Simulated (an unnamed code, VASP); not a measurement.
# TiTe2: VASP beside the unnamed code

One calculation is typed for both programs; each brings its own data sets. How far apart do they land? The cell is taken from a series of runs on this material, whose earlier steps may have relaxed, scaled, displaced or heated it; both programs get it as it stands.

Method: plane waves, with VASP 6.6.1 beside it; PBE, in the unnamed code.

### Step 1. Starting point

The cell holds 3 atoms: 1 Ti and 2 Te. Cell: a = 3.641 Å, b = 3.641 Å, c = 30.424 Å, α = 90.0°, β = 90.0°, γ = 120.0°. Vacuum lies along c.

Structure file:

```xyz
3
Lattice="3.6414 0.0000 0.0000 -1.8207 3.1535 0.0000 0.0000 0.0000 30.4240" Properties=species:S:1:pos:R:3
Ti    0.0000    0.0000   10.0000
Te    0.0000    2.1023   11.7918
Te    1.8207    1.0512    8.2082
```

### Step 2. VASP: zone-centre phonons, PBE

Second derivatives magnify differences that forces hide, and they need a tight electronic threshold.

Lines of VASP's logs that name or quote its potential files are left out.

Input file INCAR:

```
SYSTEM = TiTe2
PREC = Accurate
ENCUT = 500
EDIFF = 1E-08
NELM = 120
ISMEAR = 1
SIGMA = 0.2
LREAL = .FALSE.
ALGO = Normal
GGA = PE
NBANDS = 18
LASPH = .TRUE.
LORBIT = 11
LWAVE = .FALSE.
LCHARG = .FALSE.
ISIF = 2
IBRION = 8
GGA_COMPAT = .FALSE.
NELMDL = -8
KPAR = 2
```

Input file POSCAR:

```
TiTe2
1.0
    3.6413682672      0.0000000000      0.0000000000
   -1.8206841336      3.1535174239      0.0000000000
    0.0000000000      0.0000000000     30.4240000000
Ti Te
1 2
Direct
    0.0000000000      0.0000000000      0.3286878780
    0.3333333333      0.6666666667      0.3875833031
    0.6666666667      0.3333333333      0.2697924529
```

Input file KPOINTS:

```
Automatic mesh
0
Gamma
12 12 1
0 0 0
```

Potentials, in the order of the species: Ti_sv and Te (PBE family, release 64).

Run with:

```console
$ mpirun -np 2 vasp_std
```

Numbers of over 12 decimals in the logs are rounded to 6 here.

The log of the run:

```text
[banner, memory and clock lines left out]
running    2 mpi-ranks, on    1 nodes
 distrk:  each k-point on    1 cores,    2 groups
 distr:  one band on    1 cores,    1 groups

 POSCAR found type information on POSCAR TiTe
 POSCAR found :  2 types and       3 ions
 LDA part: xc-table for (Slater+PW92), standard interpolation
 POSCAR, INCAR and KPOINTS ok, starting setup
 FFT: planning ... GRIDC
 FFT: planning ... GRID_SOFT
 FFT: planning ... GRID
 WAVECAR not read
 entering main loop
       N       E                     dE             d eps       ncg     rms          rms(c)
DAV:   1     0.151704520718E+03    0.15170E+03   -0.10073E+04   836   0.950E+02
DAV:   2     0.174877206830E+01   -0.14996E+03   -0.14665E+03   898   0.224E+02
DAV:   3    -0.169248191778E+02   -0.18674E+02   -0.18502E+02  1244   0.716E+01
DAV:   4    -0.180906202926E+02   -0.11658E+01   -0.11617E+01   946   0.172E+01
DAV:   5    -0.182104796686E+02   -0.11986E+00   -0.11979E+00  1062   0.442E+00
DAV:   6    -0.182118061050E+02   -0.13264E-02   -0.13263E-02   986   0.582E-01
DAV:   7    -0.182118427617E+02   -0.36657E-04   -0.36656E-04  1062   0.877E-02
DAV:   8    -0.182118431017E+02   -0.34001E-06   -0.33984E-06   980   0.901E-03    0.123E+01
DAV:   9    -0.180927595792E+02    0.11908E+00   -0.32699E+01   816   0.381E+01    0.137E+01
DAV:  10    -0.165875235260E+02    0.15052E+01   -0.31271E+01   862   0.347E+01    0.599E+00
DAV:  11    -0.162007486162E+02    0.38677E+00   -0.14529E+00   802   0.870E+00    0.223E+00
DAV:  12    -0.161583589344E+02    0.42390E-01   -0.60441E-01   952   0.511E+00    0.124E+00
DAV:  13    -0.161489394233E+02    0.94195E-02   -0.12465E-01   866   0.282E+00    0.599E-01
DAV:  14    -0.161468809071E+02    0.20585E-02   -0.21047E-02   778   0.115E+00    0.242E-01
[...]
DAV:  25    -0.161467139454E+02   -0.84510E-05   -0.26854E-07   778   0.222E-03    0.706E-04
DAV:  26    -0.161467152144E+02   -0.12690E-05   -0.24593E-08   768   0.743E-04    0.636E-04
DAV:  27    -0.161467171609E+02   -0.19466E-05   -0.25178E-08   716   0.620E-04    0.325E-04
DAV:  28    -0.161467181808E+02   -0.10199E-05   -0.22023E-08   716   0.364E-04    0.196E-04
DAV:  29    -0.161467184222E+02   -0.24139E-06   -0.18780E-09   650   0.200E-04    0.646E-05
DAV:  30    -0.161467184758E+02   -0.53598E-07    0.30325E-10   528   0.106E-04    0.529E-05
DAV:  31    -0.161467184978E+02   -0.22003E-07    0.53250E-10   514   0.552E-05    0.138E-05
DAV:  32    -0.161467185001E+02   -0.22801E-08    0.67645E-10   442   0.255E-05
   1 F= -.16146719E+02 E0= -.16148379E+02  d E =0.498046E-02
 Linear response reoptimize wavefunctions to high precision
DAV:   1    -0.161467185021E+02   -0.20109E-08    0.66905E-10   466   0.138E-05
DAV:   2    -0.161467185022E+02   -0.47294E-10    0.67415E-10   420   0.542E-06
 Linear response DOF=           4
 Linear response progress:
  Degree of freedom:   1/  4
       N       E                     dE             d eps       ncg     rms          rms(c)
RMM:   1    -0.748530855043E+00   -0.74853E+00    0.93662E+00  1563   0.134E+02
RMM:   2    -0.703888241957E+00    0.44643E-01   -0.44148E-01  2653   0.512E+00    0.198E-01
RMM:   3    -0.701001997336E+00    0.28862E-02   -0.23296E-02  3027   0.113E+00    0.100E-01
RMM:   4    -0.701412715111E+00   -0.41072E-03   -0.16014E-02  3601   0.501E-01    0.372E-02
RMM:   5    -0.702718513487E+00   -0.13058E-02   -0.11609E-03  3703   0.177E-01    0.205E-02
RMM:   6    -0.703333608714E+00   -0.61510E-03   -0.32210E-04  3524   0.844E-02    0.171E-02
RMM:   7    -0.703491749644E+00   -0.15814E-03   -0.64540E-05  3516   0.438E-02    0.328E-03
RMM:   8    -0.703387033756E+00    0.10472E-03   -0.25467E-05  3979   0.217E-02    0.147E-03
RMM:   9    -0.703422055747E+00   -0.35022E-04   -0.12747E-05  3962   0.107E-02    0.489E-04
RMM:  10    -0.703426359702E+00   -0.43040E-05   -0.78928E-06  4144   0.594E-03    0.341E-04
RMM:  11    -0.703442926834E+00   -0.16567E-04   -0.66640E-06  3859   0.399E-03    0.150E-04
RMM:  12    -0.703439290892E+00    0.36359E-05   -0.58252E-06  4052   0.272E-03    0.368E-05
RMM:  13    -0.703438202862E+00    0.10880E-05   -0.49351E-06  4122   0.206E-03    0.602E-05
RMM:  14    -0.703438398181E+00   -0.19532E-06   -0.44008E-06  4215   0.162E-03    0.696E-05
RMM:  15    -0.703438337514E+00    0.60667E-07   -0.41336E-06  3996   0.138E-03    0.984E-05
RMM:  16    -0.703439896097E+00   -0.15586E-05   -0.36524E-06  3617   0.123E-03    0.520E-05
RMM:  17    -0.703440697666E+00   -0.80157E-06   -0.32566E-06  3728   0.109E-03    0.370E-05
RMM:  18    -0.703440632820E+00    0.64846E-07   -0.31335E-06  4103   0.980E-04    0.487E-05
RMM:  19    -0.703440740314E+00   -0.10749E-06   -0.28425E-06  4096   0.901E-04    0.627E-05
RMM:  20    -0.703440992410E+00   -0.25210E-06   -0.26488E-06  3479   0.844E-04    0.615E-05
RMM:  21    -0.703441368117E+00   -0.37571E-06   -0.25785E-06  3320   0.802E-04    0.481E-05
RMM:  22    -0.703441494419E+00   -0.12630E-06   -0.23514E-06  3530   0.746E-04    0.434E-05
RMM:  23    -0.703441547521E+00   -0.53101E-07   -0.21709E-06  3862   0.696E-04    0.510E-05
RMM:  24    -0.703441599582E+00   -0.52061E-07   -0.21389E-06  3339   0.660E-04    0.497E-05
 first order change of Fermi-energy  -0.16244E-02
 force on displaced ion       1 direction 1 :  -4.683   0.000   0.000
 Linear response progress:
  Degree of freedom:   2/  4
       N       E                     dE             d eps       ncg     rms          rms(c)
RMM:   1    -0.768364791009E+00   -0.76836E+00    0.22000E+01   690   0.141E+02
RMM:   2    -0.726795988873E+00    0.41569E-01   -0.37408E-01  1122   0.433E+00    0.225E-01
RMM:   3    -0.724106056498E+00    0.26899E-02   -0.26805E-02  1298   0.101E+00    0.116E-01
RMM:   4    -0.724608977653E+00   -0.50292E-03   -0.17432E-02  1429   0.437E-01    0.517E-02
RMM:   5    -0.725742651790E+00   -0.11337E-02   -0.10609E-03  1539   0.147E-01    0.261E-02
RMM:   6    -0.726378804982E+00   -0.63615E-03   -0.36282E-04  1409   0.765E-02    0.561E-03
RMM:   7    -0.726347100424E+00    0.31705E-04   -0.83555E-05  1588   0.336E-02    0.318E-03
RMM:   8    -0.726334915644E+00    0.12185E-04   -0.45552E-05  1551   0.196E-02    0.221E-03
RMM:   9    -0.726361387705E+00   -0.26472E-04   -0.30862E-05  1598   0.120E-02    0.935E-04
RMM:  10    -0.726376462005E+00   -0.15074E-04   -0.24117E-05  1664   0.776E-03    0.571E-04
RMM:  11    -0.726386427337E+00   -0.99653E-05   -0.17410E-05  1558   0.607E-03    0.262E-04
RMM:  12    -0.726386406178E+00    0.21159E-07   -0.13116E-05  1541   0.499E-03    0.164E-04
RMM:  13    -0.726384450154E+00    0.19560E-05   -0.11112E-05  1643   0.403E-03    0.119E-04
RMM:  14    -0.726384802948E+00   -0.35279E-06   -0.88945E-06  1514   0.357E-03    0.639E-05
RMM:  15    -0.726385521658E+00   -0.71871E-06   -0.78593E-06  1630   0.303E-03    0.853E-05
RMM:  16    -0.726385231958E+00    0.28970E-06   -0.66005E-06  1517   0.275E-03    0.906E-05
RMM:  17    -0.726385314478E+00   -0.82519E-07   -0.55355E-06  1616   0.243E-03    0.103E-04
RMM:  18    -0.726385357527E+00   -0.43049E-07   -0.50245E-06  1581   0.218E-03    0.911E-05
 first order change of Fermi-energy  -0.38881E-03
 force on displaced ion       1 direction 3 :   0.000  -0.000 -11.560
 Linear response progress:
  Degree of freedom:   3/  4
       N       E                     dE             d eps       ncg     rms          rms(c)
RMM:   1    -0.409231842543E-01   -0.40923E-01    0.10443E-02  6382   0.106E+00
RMM:   2    -0.395315475128E-01    0.13916E-02   -0.36983E-03  5516   0.330E-01    0.744E-02
RMM:   3    -0.397053583491E-01   -0.17381E-03   -0.75323E-04  6216   0.125E-01    0.390E-02
RMM:   4    -0.397749521197E-01   -0.69594E-04   -0.15090E-04  6690   0.507E-02    0.300E-02
RMM:   5    -0.398957971100E-01   -0.12084E-03   -0.41692E-05  6002   0.336E-02    0.342E-03
RMM:   6    -0.398895466492E-01    0.62505E-05   -0.12152E-05  6644   0.138E-02    0.251E-03
RMM:   7    -0.398874973757E-01    0.20493E-05   -0.40291E-06  6442   0.702E-03    0.176E-03
RMM:   8    -0.398867162810E-01    0.78109E-06   -0.96217E-07  6363   0.383E-03    0.455E-04
RMM:   9    -0.398868554091E-01   -0.13913E-06   -0.11309E-06  7063   0.180E-03    0.215E-04
RMM:  10    -0.398868911187E-01   -0.35710E-07    0.15612E-07  7143   0.856E-04    0.105E-04
RMM:  11    -0.398869398770E-01   -0.48758E-07   -0.17613E-07  7116   0.452E-04    0.400E-05
RMM:  12    -0.398869336482E-01    0.62287E-08    0.11624E-07  7136   0.253E-04    0.134E-05
RMM:  13    -0.398869508570E-01   -0.17209E-07   -0.10050E-07  7199   0.140E-04    0.692E-06
RMM:  14    -0.398869569369E-01   -0.60799E-08    0.41063E-08  7103   0.844E-05    0.267E-06
 first order change of Fermi-energy   0.27447E-03
 force on displaced ion       2 direction 1 :  -3.136  -0.001   0.000
 Linear response progress:
  Degree of freedom:   4/  4
       N       E                     dE             d eps       ncg     rms          rms(c)
RMM:   1    -0.848467378368E-01   -0.84847E-01    0.38106E-02  1589   0.130E+00
RMM:   2    -0.832681341981E-01    0.15786E-02   -0.50712E-03  1466   0.369E-01    0.126E-01
RMM:   3    -0.834595942532E-01   -0.19146E-03   -0.10646E-03  1348   0.218E-01    0.116E-01
RMM:   4    -0.833952758559E-01    0.64318E-04   -0.47571E-04  1357   0.168E-01    0.589E-02
RMM:   5    -0.834132520964E-01   -0.17976E-04   -0.13905E-04  1440   0.719E-02    0.438E-02
RMM:   6    -0.834825989653E-01   -0.69347E-04   -0.54617E-05  1457   0.506E-02    0.101E-02
RMM:   7    -0.834785949616E-01    0.40040E-05   -0.18483E-05  1623   0.242E-02    0.531E-03
RMM:   8    -0.834787979241E-01   -0.20296E-06   -0.78895E-06  1724   0.115E-02    0.366E-03
RMM:   9    -0.834794602594E-01   -0.66234E-06   -0.26859E-06  1634   0.583E-03    0.126E-03
RMM:  10    -0.834800589274E-01   -0.59867E-06   -0.13696E-06  1708   0.277E-03    0.809E-04
RMM:  11    -0.834806581488E-01   -0.59922E-06   -0.20743E-07  1696   0.161E-03    0.380E-04
RMM:  12    -0.834809276341E-01   -0.26949E-06   -0.59838E-07  1581   0.919E-04    0.309E-04
RMM:  13    -0.834809143918E-01    0.13242E-07   -0.86315E-07  1756   0.471E-04    0.539E-05
RMM:  14    -0.834811179524E-01   -0.20356E-06   -0.31143E-07  1632   0.261E-04    0.917E-05
RMM:  15    -0.834814408307E-01   -0.32288E-06   -0.26849E-07  1571   0.213E-04    0.560E-05
RMM:  16    -0.834815262993E-01   -0.85469E-07   -0.28306E-07  1649   0.123E-04    0.255E-05
RMM:  17    -0.834815728232E-01   -0.46524E-07   -0.39405E-08  1708   0.776E-05    0.255E-05
RMM:  18    -0.834815721431E-01    0.68009E-09   -0.25756E-09  1600   0.767E-05    0.109E-05
 first order change of Fermi-energy   0.53195E+00
 force on displaced ion       2 direction 3 :  -0.000   0.000  -7.339
 Linear response finished
```

Parts of OUTCAR (step 2):

```text
ion  position               nearest neighbor table
   1  0.000  0.000  0.329-   3 2.76   2 2.76   3 2.76   2 2.76   3 2.76   2 2.76
   2  0.333  0.667  0.388-   1 2.76   1 2.76   1 2.76
   3  0.667  0.333  0.270-   1 2.76   1 2.76   1 2.76

  LATTYP: Found a hexagonal cell.
 ALAT       =     3.6413682672
 C/A-ratio  =     8.3551010959

 Subroutine GETGRP returns: Found 12 space group operations
 (whereof  6 operations were pure point group operations)

The static configuration has the point symmetry C_3v.
 The point group associated with its full space group is D_3d.

 Found     19 irreducible k-points:

   k-points           NKPTS =     19   k-points in BZ     NKDIM =     19   number of bands    NBANDS=     18

   dimension x,y,z NGX =    28 NGY =   28 NGZ =  224
   dimension x,y,z NGXF=    56 NGYF=   56 NGZF=  448

   ENCUT  =  500.0 eV  36.75 Ry    6.06 a.u.   6.64  6.64 55.47*2*pi/ulx,y,z

   NELECT =      24.0000    total number of electrons

 k-points in reciprocal lattice and weights: Automatic mesh
   0.00000000  0.00000000  0.00000000       0.007
   0.08333333  0.00000000  0.00000000       0.042
   0.16666667  0.00000000  0.00000000       0.042
   0.25000000  0.00000000  0.00000000       0.042
   0.33333333  0.00000000  0.00000000       0.042
   0.41666667  0.00000000  0.00000000       0.042
   0.50000000  0.00000000  0.00000000       0.021
   0.08333333  0.08333333  0.00000000       0.042
   0.16666667  0.08333333  0.00000000       0.083
[...]
0.33333333  0.25000000  0.00000000       0.083
   0.33333333  0.33333333  0.00000000       0.014

 average (electrostatic) potential at core
       1 -83.4931       2 -96.1861       3 -96.1861

  Total        1.3669233      1.3669233      0.0216750      0.0000000      0.0000000      0.0000000
  in kB        6.2687157      6.2687157      0.0994016      0.0000000      0.0000000      0.0000000
  external PRESSURE =       4.2122777 kB  Pullay stress =       0.0000000 kB

  energy-cutoff  :      500.00
  volume of cell :      349.36
      direct lattice vectors                 reciprocal lattice vectors
     3.641368267  0.000000000  0.000000000     0.274622045  0.158553112  0.000000000
    -1.820684134  3.153517424  0.000000000     0.000000000  0.317106223  0.000000000
     0.000000000  0.000000000 30.424000000     0.000000000  0.000000000  0.032868788

 POSITION                                       TOTAL-FORCE (eV/Angst)
 -----------------------------------------------------------------------------------
      0.00000      0.00000     10.00000         0.000000      0.000000      0.000000
     -0.00000      2.10234     11.79183         0.000000      0.000000      0.009637
      1.82068      1.05117      8.20817        -0.000000      0.000000     -0.009637
 -----------------------------------------------------------------------------------
    total drift:                               -0.000000     -0.000000      0.000012

 Eigenvectors and eigenvalues of the dynamical matrix
 ----------------------------------------------------

   1 f  =    8.370555 THz    52.593751 2PiTHz  279.211677 cm-1    34.617820 meV
             X         Y         Z           dx          dy          dz
      0.000000  0.000000 10.000000     0.000000   -0.000000    0.917710
     -0.000000  2.102345 11.791834     0.000000   -0.000000   -0.280899
      1.820684  1.051172  8.208166    -0.000000    0.000000   -0.280899

   2 f  =    5.326191 THz    33.465446 2PiTHz  177.662615 cm-1    22.027347 meV
             X         Y         Z           dx          dy          dz
      0.000000  0.000000 10.000000    -0.917963    0.000001    0.000000
     -0.000000  2.102345 11.791834     0.280485   -0.000000    0.000000
      1.820684  1.051172  8.208166     0.280485   -0.000000   -0.000000

   3 f  =    5.326191 THz    33.465446 2PiTHz  177.662615 cm-1    22.027347 meV
             X         Y         Z           dx          dy          dz
      0.000000  0.000000 10.000000     0.000001    0.917963   -0.000000
     -0.000000  2.102345 11.791834    -0.000000   -0.280485    0.000000
      1.820684  1.051172  8.208166    -0.000000   -0.280485   -0.000000

   4 f  =    4.129771 THz    25.948114 2PiTHz  137.754322 cm-1    17.079351 meV
             X         Y         Z           dx          dy          dz
      0.000000  0.000000 10.000000    -0.000000    0.000000    0.000000
     -0.000000  2.102345 11.791834     0.000000   -0.000000   -0.707107
      1.820684  1.051172  8.208166    -0.000000    0.000000    0.707107

   5 f  =    2.747340 THz    17.262046 2PiTHz   91.641395 cm-1    11.362080 meV
             X         Y         Z           dx          dy          dz
      0.000000  0.000000 10.000000     0.000000   -0.000000   -0.000000
     -0.000000  2.102345 11.791834     0.707107   -0.000004   -0.000000
      1.820684  1.051172  8.208166    -0.707107    0.000004   -0.000000

   6 f  =    2.747340 THz    17.262046 2PiTHz   91.641395 cm-1    11.362080 meV
             X         Y         Z           dx          dy          dz
      0.000000  0.000000 10.000000    -0.000000   -0.000000   -0.000000
     -0.000000  2.102345 11.791834     0.000004    0.707107   -0.000000
      1.820684  1.051172  8.208166    -0.000004   -0.707107    0.000000

   7 f/i=    0.001952 THz     0.012266 2PiTHz    0.065121 cm-1     0.008074 meV
             X         Y         Z           dx          dy          dz
      0.000000  0.000000 10.000000     0.000000   -0.000000    0.397251
     -0.000000  2.102345 11.791834     0.000000   -0.000000    0.648919
      1.820684  1.051172  8.208166     0.000000   -0.000000    0.648919

   8 f/i=    0.004637 THz     0.029134 2PiTHz    0.154666 cm-1     0.019176 meV
             X         Y         Z           dx          dy          dz
      0.000000  0.000000 10.000000    -0.380889    0.110758    0.000000
     -0.000000  2.102345 11.791834    -0.623281    0.181244    0.000000
      1.820684  1.051172  8.208166    -0.623281    0.181244    0.000000

   9 f/i=    0.004637 THz     0.029134 2PiTHz    0.154666 cm-1     0.019176 meV
             X         Y         Z           dx          dy          dz
      0.000000  0.000000 10.000000    -0.110758   -0.380889    0.000000
     -0.000000  2.102345 11.791834    -0.181244   -0.623281    0.000000
      1.820684  1.051172  8.208166    -0.181244   -0.623281    0.000000

 ELASTIC MODULI CONTR FROM IONIC RELAXATION (kBar)
 Direction    XX          YY          ZZ          XY          YZ          ZX
 --------------------------------------------------------------------------------
 XX         -61.0949    -43.5235   -117.1129     -0.0000     32.3150      0.0000
 YY         -43.5235    -61.0949   -117.1129      0.0000    -32.3150     -0.0000
 ZZ        -117.1129   -117.1129   -262.1988      0.0000     -0.0000     -0.0000
 XY          -0.0000      0.0000      0.0000     -8.7857      0.0000     27.6190
 YZ          32.3150    -32.3150     -0.0000      0.0000   -118.8586     -0.0000
 ZX           0.0000     -0.0000     -0.0000     27.6190     -0.0000    -86.8239
 --------------------------------------------------------------------------------
```

(Part 1 of 2 ends here.)

[Lines on the potential files, build, host, timing and source positions are cut from VASP's logs without a mark.]

[Logs are printed without paths, hosts, clocks, repeated set-up lines and the standing remarks that a program may print on its own settings, such as how far it seeks lower states.]

[Hosts, paths, dates, database ids (printed as entryN), source tags and the programs' standing remarks are cut or masked in the printed files.]

[VASP runs that did not converge can be left out without a line of their own.]
